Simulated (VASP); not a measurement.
Output of a VASP run:

File OSZICAR:
```
       N       E                     dE             d eps       ncg     rms          rms(c)
DAV:   1     0.112500351286E+03    0.11250E+03   -0.86377E+03   320   0.854E+02
DAV:   2    -0.198270839301E+01   -0.11448E+03   -0.11241E+03   368   0.266E+02
DAV:   3    -0.107167222887E+02   -0.87340E+01   -0.87188E+01   616   0.571E+01
DAV:   4    -0.108636845609E+02   -0.14696E+00   -0.14695E+00   432   0.718E+00
DAV:   5    -0.108684985362E+02   -0.48140E-02   -0.48139E-02   544   0.911E-01    0.537E+00
DAV:   6    -0.948233130179E+01    0.13862E+01   -0.42393E+00   384   0.858E+00    0.480E+00
DAV:   7    -0.940152905027E+01    0.80802E-01   -0.10904E+00   408   0.376E+00    0.367E+00
DAV:   8    -0.941893542748E+01   -0.17406E-01   -0.22715E-01   368   0.204E+00    0.548E-01
DAV:   9    -0.941330250824E+01    0.56329E-02   -0.67301E-02   416   0.873E-01    0.504E-01
DAV:  10    -0.941868241987E+01   -0.53799E-02   -0.77909E-03   336   0.393E-01    0.909E-02
DAV:  11    -0.941890042014E+01   -0.21800E-03   -0.23924E-03   440   0.167E-01    0.377E-02
DAV:  12    -0.941915791258E+01   -0.25749E-03   -0.94385E-04   344   0.110E-01    0.486E-02
DAV:  13    -0.941914813321E+01    0.97794E-05   -0.75751E-05   440   0.294E-02    0.211E-02
DAV:  14    -0.941914639429E+01    0.17389E-05   -0.21574E-05   304   0.144E-02    0.258E-03
DAV:  15    -0.941914634653E+01    0.47764E-07   -0.74837E-07   344   0.478E-03
   1 F= -.94191463E+01 E0= -.94191463E+01  d E =-.267334E-12
```

### OUTCAR
```
------------------------ aborting loop because EDIFF is reached ----------------------------------------
  FORCE on cell =-STRESS in cart. coord.  units (eV):
  Direction    XX          YY          ZZ          XY          YZ          ZX
  --------------------------------------------------------------------------------------
  Total       -0.0323042     -0.0323042     -0.0323042      0.0000000     -0.0000000      0.0000000
  in kB       -0.5016773     -0.5016773     -0.5016773      0.0000000     -0.0000000      0.0000000
  external PRESSURE =      -0.5016773 kB  Pullay stress =       0.0000000 kB
  volume of cell :      103.17
      direct lattice vectors                 reciprocal lattice vectors
     0.000000000  3.722531000  3.722531000    -0.134317216  0.134317216  0.134317216
     3.722531000  0.000000000  3.722531000     0.134317216 -0.134317216  0.134317216
     3.722531000  3.722531000  0.000000000     0.134317216  0.134317216 -0.134317216
  FREE ENERGIE OF THE ION-ELECTRON SYSTEM (eV)
  ---------------------------------------------------
  free  energy   TOTEN  =        -9.4191463465 eV

  energy  without entropy=       -9.4191463465  energy(sigma->0) =       -9.41914635
```
(Selected blocks of OUTCAR.)

File POSCAR:
```
K2S
1
    0.0000000000     3.7225310000     3.7225310000
    3.7225310000     0.0000000000     3.7225310000
    3.7225310000     3.7225310000     0.0000000000
K S
2 1
Direct
  0.7500000000   0.7500000000   0.7500000000
  0.2500000000   0.2500000000   0.2500000000
  0.0000000000   0.0000000000   0.0000000000
```

Q: Write an INCAR and KPOINTS that could have produced this output.

A: One answer among several that fit: the input of the run itself, PBE GGA, plane waves, VASP's PBE PAW potentials (set 64).

INCAR:
```
SYSTEM = K2S
PREC = Accurate
ENCUT = 300
EDIFF = 1E-6
NELM = 100
ALGO = Normal
LREAL = .FALSE.
LASPH = .TRUE.
ISMEAR = -1
SIGMA = 0.01
GGA = PE
LWAVE = .FALSE.
LCHARG = .FALSE.
ISIF = 2
```

File KPOINTS:
```
Automatic mesh
0
gamma
5 5 5
```

POTCAR, in this order: K_sv S (PBE.64 set). Program: vasp_std.

At this cut-off the stress carries a Pulay error, which pulls relaxed volumes low.

The structure comes from a computed database's K2S entry; how it stands against other phases isn't given here. The cell was not relaxed at this level, and its volume differs by -5.9 % from the start's.
